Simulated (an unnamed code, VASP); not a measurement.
**Y3CdN3O in two plane-wave programs**

One calculation is typed for both programs; each brings its own data sets. How far apart do they land? The cell is generated by rule, not measured, and may not be a known phase. The cell is taken from a series of runs on this material, whose earlier steps may have relaxed, scaled, displaced or heated it; both programs get it as it stands.

Method: plane waves, with VASP 6.6.1 beside it; LDA, in the unnamed code.

The structure was built from a prototype and need not be the compound's stable phase.

### Step 1. The starting structure

The structure is tetragonal, space group P4/mmm (No. 123). The conventional cell has a = 3.419 Å, b = 3.419 Å, c = 9.318 Å, α = 90.00°, β = 90.00°, γ = 90.00°. Nearest to Cd lie 2 N at 2.31 Å and 4 O at 2.42 Å. N has 1 Cd at 2.31 Å and 5 Y at 2.35 to 2.42 Å nearest. Nearest to N lie 6 Y at 2.42 Å. Nearest to O lie 2 Y at 2.24 Å and 4 Cd at 2.42 Å. Y has 1 O at 2.24 Å and 5 N at 2.42 Å nearest. Y has 6 N at 2.35 to 2.42 Å nearest. Farther neighbours and most contacts between anions are not listed.

Structure file:

```cif
data_structure
_symmetry_space_group_name_H-M 'P4/mmm'
_symmetry_Int_Tables_number 123
_cell_length_a 3.4190
_cell_length_b 3.4190
_cell_length_c 9.3184
_cell_angle_alpha 90.000
_cell_angle_beta 90.000
_cell_angle_gamma 90.000
_cell_volume 108.93
loop_
_atom_site_label
_atom_site_type_symbol
_atom_site_symmetry_multiplicity
_atom_site_Wyckoff_symbol
_atom_site_fract_x
_atom_site_fract_y
_atom_site_fract_z
_atom_site_occupancy
Cd1 Cd 1 d 0.50000 0.50000 0.50000 1
N1 N 2 h 0.50000 0.50000 0.74755 1
N2 N 1 a 0.00000 0.00000 0.00000 1
O1 O 1 b 0.00000 0.00000 0.50000 1
Y1 Y 2 g 0.00000 0.00000 0.74032 1
Y2 Y 1 c 0.50000 0.50000 0.00000 1
```

### Step 2. VASP: relaxation of cell and atoms, LDA, pair 1

The relaxed volume is the usual yardstick between codes: in a stiff, nearly cubic crystal its relative difference is about their pressure difference at one cell divided by the bulk modulus.

Lines of VASP's logs that name or quote its potential files are left out.

The input, INCAR:

```
SYSTEM = Y3CdN3O
PREC = Accurate
ENCUT = 600
EDIFF = 1E-07
NELM = 120
ISMEAR = 0
SIGMA = 0.02
LREAL = .FALSE.
ALGO = Normal
GGA = PW92
NBANDS = 41
LASPH = .TRUE.
LORBIT = 11
LWAVE = .FALSE.
LCHARG = .FALSE.
ISIF = 3
IBRION = 2
NSW = 80
EDIFFG = -0.005
GGA_COMPAT = .FALSE.
NELMIN = 4
EFERMI = MIDGAP
KPAR = 2
```

The input, POSCAR:

```
Y3CdN3O
1.0
    2.4175820000      2.4175820000      0.0000000000
   -2.4175820000      2.4175820000      0.0000000000
    0.0000000000      0.0000000000      9.3184470000
Cd N O Y
1 3 1 3
Direct
    0.5000000000      0.5000000000      0.7499999732
    0.5000000000      0.5000000000      0.9975511477
    0.0000000000      0.0000000000      0.2499999732
    0.5000000000      0.5000000000      0.5024487986
    0.0000000000      0.0000000000      0.7499999732
    0.0000000000      0.0000000000      0.9903171097
    0.5000000000      0.5000000000      0.2499999732
    0.0000000000      0.0000000000      0.5096828366
```

The input, KPOINTS:

```
Automatic mesh
0
Gamma
10 10 4
0 0 0
```

The projector-augmented-wave data sets are Cd, N, O and Y_sv (LDA family, release 64).

Started as:

```sh
> mpirun -np 2 vasp_std
```

Numbers of over 12 decimals in the logs are rounded to 6 here.

The log of the run:

```text
[banner, memory and clock lines left out]
running    2 mpi-ranks, on    1 nodes
 distrk:  each k-point on    1 cores,    2 groups
 distr:  one band on    1 cores,    1 groups

 POSCAR found type information on POSCAR CdN O Y
 POSCAR found :  4 types and       8 ions
|                                                                             |
|               ----> ADVICE to this user running VASP <----                  |
|                                                                             |
|     You enforced a specific xc type in the INCAR file but a different       |
|     [... a line on the potential file left out ...]
|     I HOPE YOU KNOW WHAT YOU ARE DOING!                                     |
|                                                                             |

 LDA part: xc-table for (Slater(with rela. corr.)+PW92), standard interpolation
 POSCAR, INCAR and KPOINTS ok, starting setup
 FFT: planning ... GRIDC
 FFT: planning ... GRID_SOFT
 FFT: planning ... GRID
 WAVECAR not read
 entering main loop
       N       E                     dE             d eps       ncg     rms          rms(c)
DAV:   1     0.498430367371E+03    0.49843E+03   -0.37964E+04  5166   0.183E+03
DAV:   2    -0.362568867342E+02   -0.53469E+03   -0.50834E+03  5793   0.437E+02
DAV:   3    -0.805921980283E+02   -0.44335E+02   -0.43855E+02  7010   0.106E+02
DAV:   4    -0.828076455266E+02   -0.22154E+01   -0.22121E+01  7940   0.202E+01
DAV:   5    -0.828490069522E+02   -0.41361E-01   -0.41350E-01  6764   0.280E+00    0.622E+01
DAV:   6    -0.699648839148E+02    0.12884E+02   -0.75141E+01  6771   0.561E+01    0.655E+01
DAV:   7    -0.699714497207E+02   -0.65658E-02   -0.71375E+00  6869   0.125E+01    0.518E+01
DAV:   8    -0.701359782290E+02   -0.16453E+00   -0.88796E+00  6352   0.128E+01    0.105E+01
DAV:   9    -0.694681823283E+02    0.66780E+00   -0.24479E+00  6047   0.704E+00    0.274E+00
DAV:  10    -0.694664494168E+02    0.17329E-02   -0.18558E-01  6993   0.187E+00    0.149E+00
DAV:  11    -0.694618174861E+02    0.46319E-02   -0.19905E-02  6974   0.821E-01    0.338E-01
DAV:  12    -0.694614198074E+02    0.39768E-03   -0.36458E-03  6682   0.313E-01    0.248E-01
DAV:  13    -0.694613240319E+02    0.95776E-04   -0.65406E-04  6801   0.109E-01    0.967E-02
DAV:  14    -0.694613180300E+02    0.60019E-05   -0.13610E-04  6459   0.548E-02    0.412E-02
DAV:  15    -0.694613143738E+02    0.36562E-05   -0.19680E-05  6783   0.215E-02    0.142E-02
DAV:  16    -0.694613136184E+02    0.75532E-06   -0.20731E-06  6452   0.906E-03    0.626E-03
DAV:  17    -0.694613134357E+02    0.18272E-06   -0.13442E-06  6495   0.541E-03    0.127E-03
DAV:  18    -0.694613134396E+02   -0.39072E-08   -0.12794E-07  4444   0.185E-03
   1 F= -.69461313E+02 E0= -.69461313E+02  d E =-.694613E+02
[...]
2 F= -.69461550E+02 E0= -.69461550E+02  d E =-.236538E-03
[...]
3 F= -.69461629E+02 E0= -.69461629E+02  d E =-.315315E-03
[...]
4 F= -.69461808E+02 E0= -.69461808E+02  d E =-.179158E-03
[...]
5 F= -.69461834E+02 E0= -.69461834E+02  d E =-.205189E-03
 curvature:  -0.95 expect dE=-0.267E-04 dE for cont linesearch -0.269E-08
 trial: gam= 0.09978 g(F)=  0.307E-05 g(S)=  0.249E-04 ort =-0.102E-05 (trialstep = 0.104E+01)
 search vector abs. value=  0.315E-04
 bond charge predicted
       N       E                     dE             d eps       ncg     rms          rms(c)
DAV:   1    -0.694619061859E+02   -0.72232E-04   -0.45833E-03  5219   0.392E-01    0.845E-02
DAV:   2    -0.694618706207E+02    0.35565E-04   -0.16694E-04  6640   0.695E-02    0.478E-02
DAV:   3    -0.694618486379E+02    0.21983E-04   -0.41597E-05  6300   0.385E-02    0.139E-02
DAV:   4    -0.694618479729E+02    0.66495E-06   -0.57256E-06  6634   0.135E-02    0.419E-03
DAV:   5    -0.694618479480E+02    0.24919E-07   -0.40571E-07  5802   0.339E-03
   6 F= -.69461848E+02 E0= -.69461848E+02  d E =-.140034E-04
 trial-energy change:   -0.000014  1 .order   -0.000014   -0.000029   -0.000000
 step:   1.0392(harm=  1.0391)  dis= 0.00045  next Energy=   -69.461848 (dE=-0.140E-04)
 reached required accuracy - stopping structural energy minimisation
```

From OUTCAR (step 2):

```text
ion  position               nearest neighbor table
   1  0.500  0.500  0.750-   2 2.31   4 2.31   5 2.42   5 2.42   5 2.42   5 2.42   6 3.30   6 3.30
                             6 3.30   6 3.30   8 3.30   8 3.30   8 3.30   8 3.30
   2  0.500  0.500  0.998-   1 2.31   7 2.35   6 2.42   6 2.42   6 2.42   6 2.42
   3  0.000  0.000  0.250-   7 2.42   7 2.42   7 2.42   7 2.42   8 2.42   6 2.42
   4  0.500  0.500  0.502-   1 2.31   7 2.35   8 2.42   8 2.42   8 2.42   8 2.42
   5  0.000  0.000  0.750-   6 2.24   8 2.24   1 2.42   1 2.42   1 2.42   1 2.42
   6  0.000  0.000  0.990-   5 2.24   2 2.42   2 2.42   2 2.42   2 2.42   3 2.42   1 3.30   1 3.30
                             1 3.30   1 3.30   7 3.42   7 3.42   7 3.42   7 3.42
   7  0.500  0.500  0.250-   4 2.35   2 2.35   3 2.42   3 2.42   3 2.42   3 2.42   8 3.42   8 3.42
                             8 3.42   8 3.42   6 3.42   6 3.42   6 3.42   6 3.42
   8  0.000  0.000  0.510-   5 2.24   4 2.42   4 2.42   4 2.42   4 2.42   3 2.42   1 3.30   1 3.30
                             1 3.30   1 3.30   7 3.42   7 3.42   7 3.42   7 3.42

  LATTYP: Found a simple tetragonal cell.
 ALAT       =     3.4189772525
 C/A-ratio  =     2.7255071654

 Subroutine GETGRP returns: Found 16 space group operations
 (whereof  8 operations were pure point group operations)

The static configuration has the point symmetry C_4v.
 The point group associated with its full space group is D_4h.

 Found     63 irreducible k-points:

   k-points           NKPTS =     63   k-points in BZ     NKDIM =     63   number of bands    NBANDS=     41

   dimension x,y,z NGX =    28 NGY =   28 NGZ =   80
   dimension x,y,z NGXF=    56 NGYF=   56 NGZF=  160

   ENCUT  =  600.0 eV  44.10 Ry    6.64 a.u.   6.83  6.83 18.61*2*pi/ulx,y,z

   NELECT =      66.0000    total number of electrons

 k-points in reciprocal lattice and weights: Automatic mesh
   0.00000000  0.00000000  0.00000000       0.003
   0.10000000  0.00000000  0.00000000       0.010
   0.20000000  0.00000000  0.00000000       0.010
   0.30000000  0.00000000  0.00000000       0.010
   0.40000000  0.00000000  0.00000000       0.010
   0.50000000  0.00000000  0.00000000       0.005
   0.10000000  0.10000000  0.00000000       0.010
   0.20000000  0.10000000  0.00000000       0.020
   0.30000000  0.10000000  0.00000000       0.020
[...]
0.50000000  0.40000000  0.50000000       0.010
   0.50000000  0.50000000  0.50000000       0.003

 average (electrostatic) potential at core
       1 -37.5147       2 -62.6317       3 -62.1879       4 -62.6317       5 -71.7165
       6 -34.5298       7 -34.1534       8 -34.5298

 E-fermi :   4.1857

 k-point     1 :       0.0000    0.0000    0.0000
  band No.  band energies     occupation
    ...
     29       3.5336      2.00000
     30       3.5576      2.00000
     31       3.5576      2.00000
     32       3.9725      2.00000
     33       3.9725      2.00000
     34       4.3874      0.00000
     35       5.1479      0.00000
     36       5.5406      0.00000
     37       6.4858      0.00000
     38       7.9885      0.00000
    ...

 k-point     2 :       0.1000    0.0000    0.0000
  band No.  band energies     occupation
    ...
     29       3.3010      2.00000
     30       3.3337      2.00000
     31       3.4492      2.00000
     32       3.4564      2.00000
     33       3.6877      2.00000
     34       4.9778      0.00000
     35       5.5970      0.00000
     36       5.7054      0.00000
     37       6.8343      0.00000
     38       7.9301      0.00000
    ...

 k-point     3 :       0.2000    0.0000    0.0000
  band No.  band energies     occupation
    ...
     29       2.4981      2.00000
     30       2.7786      2.00000
     31       2.8162      2.00000
     32       3.0893      2.00000
     33       3.2559      2.00000
     34       5.9988      0.00000
     35       6.1413      0.00000
     36       6.5395      0.00000
     37       7.6352      0.00000
     38       7.8898      0.00000
    ...

  Total       -0.0021912     -0.0021912      0.0024009      0.0000000     -0.0000000      0.0000000
  in kB       -0.0321828     -0.0321828      0.0352631      0.0000000     -0.0000000      0.0000000
  external PRESSURE =      -0.0097008 kB  Pullay stress =       0.0000000 kB

  energy-cutoff  :      600.00
  volume of cell :      109.09
      direct lattice vectors                 reciprocal lattice vectors
     2.418901127  2.418901127 -0.000000000     0.206705431  0.206705431 -0.000000000
    -2.418901127  2.418901127  0.000000000    -0.206705431  0.206705431  0.000000000
     0.000000000  0.000000000  9.321796193     0.000000000  0.000000000  0.107275463

 POSITION                                       TOTAL-FORCE (eV/Angst)
 -----------------------------------------------------------------------------------
      0.00000      2.41890      6.99135         0.000000      0.000000      0.000000
      0.00000      2.41890      9.30427         0.000000      0.000000      0.001480
      2.41890      2.41890      2.33045        -0.000000     -0.000000     -0.000000
      0.00000      2.41890      4.67842        -0.000000     -0.000000     -0.001480
      2.41890      2.41890      6.99135        -0.000000     -0.000000     -0.000000
      2.41890      2.41890      9.23551        -0.000000     -0.000000     -0.002285
      0.00000      2.41890      2.33045         0.000000      0.000000      0.000000
      0.00000      0.00000      4.74719         0.000000      0.000000      0.002285
 -----------------------------------------------------------------------------------
    total drift:                               -0.000000      0.000000      0.000001

  FREE ENERGIE OF THE ION-ELECTRON SYSTEM (eV)
  ---------------------------------------------------
  free  energy   TOTEN  =       -69.4618479480 eV

  energy  without entropy=      -69.4618479480  energy(sigma->0) =      -69.46184795

 reached required accuracy - stopping structural energy minimisation

 total charge
# of ion       s       p       d       f       tot
--------------------------------------------------
    1        0.406   0.320   9.608   0.000  10.334
    2        1.231   2.392   0.000   0.000   3.623
    3        1.229   2.403   0.000   0.000   3.632
    4        1.231   2.392   0.000   0.000   3.623
    5        1.556   3.419   0.000   0.000   4.975
    6        2.207   6.589   1.105   0.123  10.025
    7        2.207   6.606   1.156   0.113  10.082
    8        2.207   6.589   1.105   0.123  10.025
--------------------------------------------------
tot         12.274  30.712  12.975   0.359  56.320

[... 3 further parts left out ...]
```

[end of part 1 of 2]

[Lines on the potential files, build, host, timing and source positions are cut from VASP's logs without a mark.]

[Logs are printed without paths, hosts, clocks, repeated set-up lines and the standing remarks that a program may print on its own settings, such as how far it seeks lower states.]

[Hosts, paths, dates, database ids (printed as entryN), source tags and the programs' standing remarks are cut or masked in the printed files.]

[VASP runs that did not converge can be left out without a line of their own.]
